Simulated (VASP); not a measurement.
VASP input:

### KPOINTS
```
Automatic mesh
0
Gamma
8 8 8
0 0 0
```

### INCAR
```
SYSTEM = MgO
PREC = Accurate
ENCUT = 520
EDIFF = 1E-6
NELM = 40
ALGO = Normal
LREAL = .FALSE.
LASPH = .TRUE.
ISMEAR = 0
SIGMA = 0.05
GGA = PE
LWAVE = .FALSE.
LCHARG = .FALSE.
ISIF = 2
```

**POSCAR**
```
MgO
1
    0.0000000000     2.1471000000     2.1471000000
    2.1471000000     0.0000000000     2.1471000000
    2.1471000000     2.1471000000     0.0000000000
Mg O
1 2
Direct
  0.0000000000   0.0000000000   0.0000000000
  0.5000000000   0.5000000000   0.5000000000
  0.5500000000   0.5500000000   0.5500000000
```

POTCAR, in this order: Mg O (PBE.64 set). Program: vasp_std.

Output

File standard output:
```
 POSCAR found type information on POSCAR MgO
 POSCAR found :  2 types and       3 ions
 Reading from existing POTCAR
 Reading from existing POTCAR
 LDA part: xc-table for (Slater+PW92), standard interpolation

 -----------------------------------------------------------------------------
|                                                                             |
|           W    W    AA    RRRRR   N    N  II  N    N   GGGG   !!!           |
|           W    W   A  A   R    R  NN   N  II  NN   N  G    G  !!!           |
|           W    W  A    A  R    R  N N  N  II  N N  N  G       !!!           |
|           W WW W  AAAAAA  RRRRR   N  N N  II  N  N N  G  GGG   !            |
|           WW  WW  A    A  R   R   N   NN  II  N   NN  G    G                |
|           W    W  A    A  R    R  N    N  II  N    N   GGGG   !!!           |
|                                                                             |
|     The distance between some ions is very small. Please check the          |
|     nearest-neighbor list in the OUTCAR file.                               |
|     I HOPE YOU KNOW WHAT YOU ARE DOING!                                     |
|                                                                             |
 -----------------------------------------------------------------------------

 POSCAR, INCAR and KPOINTS ok, starting setup
 WAVECAR not read
 entering main loop
       N       E                     dE             d eps       ncg     rms          rms(c)
DAV:   1     0.496656050316E+03    0.49666E+03   -0.11322E+04  1862   0.125E+03
DAV:   2     0.446920070095E+03   -0.49736E+02   -0.48667E+02  1666   0.270E+02
DAV:   3     0.445661507874E+03   -0.12586E+01   -0.12207E+01  1764   0.348E+01
DAV:   4     0.445641908635E+03   -0.19599E-01   -0.19579E-01  1549   0.344E+00
DAV:   5     0.445641556181E+03   -0.35245E-03   -0.35243E-03  1715   0.338E-01    0.491E+01
DAV:   6     0.459573198981E+03    0.13932E+02   -0.22218E+01  1463   0.692E+01    0.199E+01
DAV:   7     0.461793038423E+03    0.22198E+01   -0.53980E+00  1691   0.357E+01    0.373E+00
DAV:   8     0.461977302999E+03    0.18426E+00   -0.45393E-01  1630   0.765E+00    0.529E-01
DAV:   9     0.461975859263E+03   -0.14437E-02   -0.23561E-02  1574   0.232E+00    0.360E-01
DAV:  10     0.461976137345E+03    0.27808E-03   -0.11965E-03  1654   0.525E-01    0.843E-02
DAV:  11     0.461976103823E+03   -0.33523E-04   -0.28120E-04  1601   0.227E-01    0.395E-02
DAV:  12     0.461976117700E+03    0.13878E-04   -0.59072E-05  1511   0.106E-01    0.386E-03
DAV:  13     0.461976117532E+03   -0.16798E-06   -0.86810E-07  1065   0.123E-02
   1 F= 0.46197612E+03 E0= 0.46197707E+03  d E =-.191117E-02
```

**OUTCAR**
```
------------------------ aborting loop because EDIFF is reached ----------------------------------------
  FORCE on cell =-STRESS in cart. coord.  units (eV):
  Direction    XX          YY          ZZ          XY          YZ          ZX
  --------------------------------------------------------------------------------------
  Total      412.3035369    412.3035369    412.3035369    387.2257396    387.2257396    387.2257396
  in kB    33368.8186223  33368.8186223  33368.8186223  31339.2059788  31339.2059788  31339.2059788
  external PRESSURE =   33368.8186223 kB  Pullay stress =       0.0000000 kB
  volume of cell :       19.80
      direct lattice vectors                 reciprocal lattice vectors
     0.000000000  2.147100000  2.147100000    -0.232872246  0.232872246  0.232872246
     2.147100000  0.000000000  2.147100000     0.232872246 -0.232872246  0.232872246
     2.147100000  2.147100000  0.000000000     0.232872246  0.232872246 -0.232872246
  FREE ENERGIE OF THE ION-ELECTRON SYSTEM (eV)
  ---------------------------------------------------
  free  energy   TOTEN  =       461.9761175325 eV

  energy  without entropy=      461.9780287054  energy(sigma->0) =      461.97707312
```
(Selected blocks of OUTCAR.)

Question: From input and log, find the fault in this run and mend it.

Answer: The cause: one atom is typed twice, on or next to the same site. The run ends without an error. To mend it, correct POSCAR.
### POSCAR
```
MgO
1
    0.0000000000     2.1471000000     2.1471000000
    2.1471000000     0.0000000000     2.1471000000
    2.1471000000     2.1471000000     0.0000000000
Mg O
1 1
Direct
  0.0000000000   0.0000000000   0.0000000000
  0.5000000000   0.5000000000   0.5000000000
```
The mended run (PBE GGA, plane waves, VASP's PBE PAW potentials (set 64)) converges, and its OSZICAR ends with
```
   1 F= -.11902734E+02 E0= -.11902734E+02  d E =-.971588E-21
```
